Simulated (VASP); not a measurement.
The input files of a VASP run:

**POSCAR**
```
AuAl2
1
    0.0000000000     3.0000000000     3.0000000000
    3.0000000000     0.0000000000     3.0000000000
    3.0000000000     3.0000000000     0.0000000000
Al Au
2 2
Direct
  0.2500000000   0.2500000000   0.2500000000
  0.7500000000   0.7500000000   0.7500000000
  0.0000000000   0.0000000000   0.0000000000
  0.0200000000   0.0200000000   0.0200000000
```

KPOINTS:
```
Automatic mesh
0
Gamma
7 7 7
0 0 0
```

### INCAR
```
SYSTEM = AuAl2
PREC = Accurate
ENCUT = 400
EDIFF = 1E-6
NELM = 40
ALGO = Normal
LREAL = .FALSE.
LASPH = .TRUE.
ISMEAR = 1
SIGMA = 0.1
GGA = PE
LMAXMIX = 6
LWAVE = .FALSE.
LCHARG = .FALSE.
ISIF = 2
```

POTCAR, in this order: Al Au (PBE.64 set). Program: vasp_std.

Output

File standard output:
```
 POSCAR found type information on POSCAR AlAu
 POSCAR found :  2 types and       4 ions
 Reading from existing POTCAR
 Reading from existing POTCAR
 LDA part: xc-table for (Slater+PW92), standard interpolation

 -----------------------------------------------------------------------------
|                                                                             |
|           W    W    AA    RRRRR   N    N  II  N    N   GGGG   !!!           |
|           W    W   A  A   R    R  NN   N  II  NN   N  G    G  !!!           |
|           W    W  A    A  R    R  N N  N  II  N N  N  G       !!!           |
|           W WW W  AAAAAA  RRRRR   N  N N  II  N  N N  G  GGG   !            |
|           WW  WW  A    A  R   R   N   NN  II  N   NN  G    G                |
|           W    W  A    A  R    R  N    N  II  N    N   GGGG   !!!           |
|                                                                             |
|     The distance between some ions is very small. Please check the          |
|     nearest-neighbor list in the OUTCAR file.                               |
|     I HOPE YOU KNOW WHAT YOU ARE DOING!                                     |
|                                                                             |
 -----------------------------------------------------------------------------

 POSCAR, INCAR and KPOINTS ok, starting setup
 WAVECAR not read
 entering main loop
       N       E                     dE             d eps       ncg     rms          rms(c)

 -----------------------------------------------------------------------------
|                                                                             |
|     EEEEEEE  RRRRRR   RRRRRR   OOOOOOO  RRRRRR      ###     ###     ###     |
|     E        R     R  R     R  O     O  R     R     ###     ###     ###     |
|     E        R     R  R     R  O     O  R     R     ###     ###     ###     |
|     EEEEE    RRRRRR   RRRRRR   O     O  RRRRRR       #       #       #      |
|     E        R   R    R   R    O     O  R   R                               |
|     E        R    R   R    R   O     O  R    R      ###     ###     ###     |
|     EEEEEEE  R     R  R     R  OOOOOOO  R     R     ###     ###     ###     |
|                                                                             |
|     EDDAV: Call to ZHEGV failed. Returncode = 9 2 16                        |
|                                                                             |
|       ---->  I REFUSE TO CONTINUE WITH THIS SICK JOB ... BYE!!! <----       |
|                                                                             |
 -----------------------------------------------------------------------------
```

Task: From input and log, find the fault in this run and mend it.

Result: The cause: one atom is typed twice, on or next to the same site. VASP stops with an error: EDDAV: Call to ZHEGV failed. Returncode = 9 2 16 ----> I REFUSE TO CONTINUE WITH THIS SICK JOB ... BYE!!! <---- To mend it, correct POSCAR.
**POSCAR**
```
AuAl2
1
    0.0000000000     3.0000000000     3.0000000000
    3.0000000000     0.0000000000     3.0000000000
    3.0000000000     3.0000000000     0.0000000000
Al Au
2 1
Direct
  0.2500000000   0.2500000000   0.2500000000
  0.7500000000   0.7500000000   0.7500000000
  0.0000000000   0.0000000000   0.0000000000
```
The mended run (PBE GGA, plane waves, VASP's PBE PAW potentials (set 64)) converges, and its OSZICAR ends with
```
   1 F= -.12002460E+02 E0= -.12002392E+02  d E =-.201983E-03
```
